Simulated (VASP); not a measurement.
Here is the system:

```
MoSb
1.0
    3.56502     0.00000     0.00000
   -1.78251     3.08740     0.00000
    0.00000     0.00000     7.16274
Mo Sb
2 2
Cartesian
  0.00000   0.00000   0.00000
  0.00000   0.00000   3.58137
  0.00000   2.05827   1.79068
  1.78251   1.02913   5.37205
```

Calculation: r2SCAN meta-GGA, VASP's PBE PAW potentials (set 64) (plane waves; VASP). Run with 400 eV cut-off, 11×11×5 Γ-centred mesh, tetrahedra with Blöchl corrections, potentials Mo_sv Sb.

Unless said otherwise, spin-orbit coupling is left out, though it shifts the bands of the heavy elements here.

Tabulate the total density of states (states/eV per cell) against energy (eV; zero at the valence-band maximum or, without a gap, the Fermi level).

(E (eV), DOS (states/eV)): (-9.99, 2.70); (-9.78, 0.94); (-9.56, 0.00); (-9.35, 0.00); (-9.03, 0.00); (-8.81, 0.00); (-8.60, 0.00); (-8.38, 0.00); (-8.17, 0.00); (-7.96, 0.00); (-7.74, 0.00); (-7.53, 0.00); (-7.21, 0.00); (-6.99, 0.02); (-6.78, 0.29); (-6.57, 0.58); (-6.35, 0.96); (-6.14, 1.25); (-5.92, 1.52); (-5.60, 2.35); (-5.39, 3.39); (-5.17, 2.65); (-4.96, 1.48); (-4.75, 1.35); (-4.53, 2.22); (-4.32, 2.88); (-4.00, 4.09); (-3.79, 4.66); (-3.57, 4.98); (-3.36, 4.60); (-3.14, 3.93); (-2.93, 3.64); (-2.71, 2.62); (-2.50, 1.83); (-2.18, 1.10); (-1.97, 1.84); (-1.75, 3.91); (-1.54, 6.11); (-1.32, 3.67); (-1.11, 2.86); (-0.90, 2.00); (-0.58, 2.44); (-0.36, 2.48); (-0.15, 1.98); (0.07, 1.89); (0.28, 1.93); (0.49, 2.45); (0.71, 4.39); (1.03, 5.55); (1.24, 5.75); (1.46, 6.40); (1.67, 1.89); (1.88, 1.44); (2.10, 1.52); (2.31, 1.36); (2.53, 0.77); (2.85, 0.16); (3.06, 0.10); (3.27, 0.07); (3.49, 0.05)
Within 2 eV below the Fermi level the largest weight inside VASP's projection spheres is Mo d.

The structure was generated: MoSb was put into the NiAs type type (P6_3/mmc), which need not be its known phase. It was relaxed first, which changed the volume by -36 %.
